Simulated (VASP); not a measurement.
OSZICAR of a VASP run on Li₂O (antifluorite):

**OSZICAR**
```
       N       E                     dE             d eps       ncg     rms          rms(c)
DAV:   1     0.413785373208E+02    0.41379E+02   -0.61458E+03   940   0.127E+03
DAV:   2    -0.106866968190E+02   -0.52065E+02   -0.49983E+02  1098   0.229E+02
DAV:   3    -0.160401199114E+02   -0.53534E+01   -0.53356E+01  1740   0.624E+01
DAV:   4    -0.161025721843E+02   -0.62452E-01   -0.62420E-01  1202   0.831E+00
DAV:   5    -0.161032493854E+02   -0.67720E-03   -0.67712E-03  1430   0.622E-01    0.746E+00
DAV:   6    -0.143779167517E+02    0.17253E+01   -0.10091E+01   944   0.198E+01    0.302E+00
DAV:   7    -0.143342602061E+02    0.43657E-01   -0.28048E-01  1066   0.428E+00    0.147E+00
DAV:   8    -0.143319548047E+02    0.23054E-02   -0.61642E-02  1104   0.310E+00    0.364E-01
DAV:   9    -0.143308411822E+02    0.11136E-02   -0.66638E-03  1246   0.771E-01    0.114E-01
DAV:  10    -0.143314050544E+02   -0.56387E-03   -0.10853E-03  1028   0.270E-01    0.637E-02
DAV:  11    -0.143313751574E+02    0.29897E-04   -0.60143E-05  1200   0.984E-02    0.127E-02
DAV:  12    -0.143313772523E+02   -0.20948E-05   -0.71536E-06  1178   0.262E-02    0.227E-03
DAV:  13    -0.143313775472E+02   -0.29496E-06   -0.96725E-07  1118   0.967E-03
   1 F= -.14331378E+02 E0= -.14331378E+02  d E =-.103551E-20
```

Problem. Which electronic solver shows in the log?

Solution. It is blocked Davidson (ALGO = Normal, or the opening steps of other solvers). The INCAR had ALGO = Normal.

Problem. Can the final energy be trusted as converged?

Solution. Self-consistency was reached. It stopped with EDIFF = 1E-6, NELM = 100 (PBE GGA, plane waves, VASP's PBE PAW potentials (set 64)).

The compound is Li2O in the antifluorite structure. The cell was not relaxed at this level. The run is one of a series of settings (KPOINTS 10×10×10 Γ-centred mesh against the base run), some of them coarse on purpose.
